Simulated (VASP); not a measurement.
Method: rev-vdW-DF2, VASP's PBE PAW potentials (set 64) (plane waves; VASP).

A VASP calculation is set up with these files.

INCAR:
```
LASPH = .True.   # aspherical one-centre terms
SYSTEM = MoSe2
NELM = 100   # most electronic steps
ZAB_VDW = -1.8867
LUSE_VDW = .True.
GGA = MK
PARAM1 = 0.1234568
LCHARG = .False.
ISMEAR = 0
SIGMA = 0.05   # width (eV)
IBRION = 2   # conjugate gradients
LWAVE = .False.
PREC = Accurate
ALGO = Normal
EDIFFG = -0.02
ENCUT = 520   # plane-wave cut-off (eV)
LREAL = .False.   # projection in real space or not
ISIF = 3
EDIFF = 1E-6   # SCF stop (eV)
AGGAC = 0.0
LMAXMIX = 4   # l cut-off of mixed one-centre charges
NSW = 60
PARAM2 = 0.7114
```

**POSCAR**
```
MoSe2
1.0
  1.6512212943  -2.8599996025   0.0000000000
  1.6512212943   2.8599996025   0.0000000000
  0.0000000000   0.0000000000  13.0033492661
Mo Se
2 4
Cartesian
  1.6512212943   0.9533351075   3.2508373165
  1.6512212943  -0.9533351075   9.7525119496
  1.6512212943   0.9533351075  11.4305120926
  1.6512212943  -0.9533351075   4.9288374596
  1.6512212943  -0.9533351075   1.5728371735
  1.6512212943   0.9533351075   8.0745118065
```

KPOINTS:
```
K-points
0
G
  7 7 2
```

POTCAR, in this order: Mo_sv Se (PBE.64 set). Program: vasp_std.

The resulting files:

### OSZICAR
```
       N       E                     dE             d eps       ncg     rms          rms(c)
DAV:   1     0.454679532889E+03    0.45468E+03   -0.29011E+04  1120   0.157E+03
DAV:   2    -0.422795645081E+01   -0.45891E+03   -0.44831E+03  1220   0.381E+02
DAV:   3    -0.307668652056E+02   -0.26539E+02   -0.26026E+02  1278   0.764E+01
DAV:   4    -0.313795310382E+02   -0.61267E+00   -0.61071E+00  1212   0.111E+01
DAV:   5    -0.313947097847E+02   -0.15179E-01   -0.15175E-01  1306   0.155E+00    0.244E+01
DAV:   6    -0.301744531894E+02    0.12203E+01   -0.18354E+01  1082   0.213E+01    0.746E+00
DAV:   7    -0.297200027143E+02    0.45445E+00   -0.11682E+01  1100   0.154E+01    0.676E+00
DAV:   8    -0.293434257970E+02    0.37658E+00   -0.16142E+00  1279   0.644E+00    0.172E+00
DAV:   9    -0.293459107635E+02   -0.24850E-02   -0.17101E-01  1304   0.194E+00    0.911E-01
DAV:  10    -0.293407593753E+02    0.51514E-02   -0.34489E-02  1258   0.103E+00    0.126E-01
DAV:  11    -0.293409281387E+02   -0.16876E-03   -0.10276E-03  1176   0.179E-01    0.567E-02
DAV:  12    -0.293408968814E+02    0.31257E-04   -0.24763E-04  1280   0.870E-02    0.112E-02
DAV:  13    -0.293409010818E+02   -0.42005E-05   -0.24978E-05  1162   0.283E-02    0.101E-02
DAV:  14    -0.293409006428E+02    0.43900E-06   -0.40991E-06   984   0.118E-02
   1 F= -.29340901E+02 E0= -.29340901E+02  d E =-.293409E+02
```

OUTCAR:
```
------------------------ aborting loop because EDIFF is reached ----------------------------------------
  FORCE on cell =-STRESS in cart. coord.  units (eV):
  Direction    XX          YY          ZZ          XY          YZ          ZX
  --------------------------------------------------------------------------------------
  Total        0.0447917      0.0447917      0.0137708     -0.0000000      0.0000000     -0.0000000
  in kB        0.5843214      0.5843215      0.1796437     -0.0000000      0.0000000     -0.0000000
  external PRESSURE =       0.4494289 kB  Pullay stress =       0.0000000 kB
  volume of cell :      122.82
      direct lattice vectors                 reciprocal lattice vectors
     1.651221294 -2.859999602  0.000000000     0.302806172 -0.174825199  0.000000000
     1.651221294  2.859999602  0.000000000     0.302806172  0.174825199  0.000000000
     0.000000000  0.000000000 13.003349266     0.000000000  0.000000000  0.076903264
  FREE ENERGIE OF THE ION-ELECTRON SYSTEM (eV)
  ---------------------------------------------------
  free  energy   TOTEN  =       -29.3409006428 eV

  energy  without entropy=      -29.3409006428  energy(sigma->0) =      -29.34090064

 reached required accuracy - stopping structural energy minimisation
```
(Selected blocks of OUTCAR.)

### OUTCAR
```
 val. band max:        6.1479523410   @ k =   0.0000   0.0000   0.0000

 cond. band min:       7.1174427374   @ k =   0.1429   0.1429   0.0000


 Fermi energy:         6.3959662603

 k-point     1 :       0.0000    0.0000    0.0000
  band No.  band energies     occupation
      1     -54.9903      2.00000
      2     -54.9903      2.00000
      3     -29.1656      2.00000
      4     -29.1655      2.00000
      5     -28.9857      2.00000
      6     -28.9857      2.00000
      7     -28.9857      2.00000
      8     -28.9857      2.00000
      9      -8.5708      2.00000
     10      -8.2809      2.00000
     11      -7.6683      2.00000
     12      -7.2404      2.00000
     13      -0.1909      2.00000
     14       0.9448      2.00000
     15       2.8003      2.00000
     16       3.6973      2.00000
     17       3.6973      2.00000
     18       3.7134      2.00000
     19       3.7134      2.00000
     20       4.6634      2.00000
     21       4.6635      2.00000
     22       4.7108      2.00000
     23       4.7109      2.00000
     24       5.0773      2.00000
     25       5.3753      2.00000
     26       6.1480      2.00000
     27       8.6094      0.00000
     28       8.6098      0.00000
     29       8.6785      0.00000
     30       8.6840      0.00000
     31       8.7567      0.00000

 k-point     2 :       0.1429    0.0000    0.0000
  band No.  band energies     occupation
      1     -54.9860      2.00000
      2     -54.9860      2.00000
      3     -29.1556      2.00000
      4     -29.1556      2.00000
      5     -29.0339      2.00000
      6     -29.0339      2.00000
      7     -28.9968      2.00000
      8     -28.9968      2.00000
      9      -8.2971      2.00000
     10      -8.0147      2.00000
     11      -7.5024      2.00000
     12      -7.1056      2.00000
     13       0.1427      2.00000
     14       1.2673      2.00000
     15       2.5053      2.00000
     16       3.0181      2.00000
     17       3.0750      2.00000
...
```

The compound is MoSe2 in the 2H layered structure. It was relaxed first. The start is the result of an earlier pass.
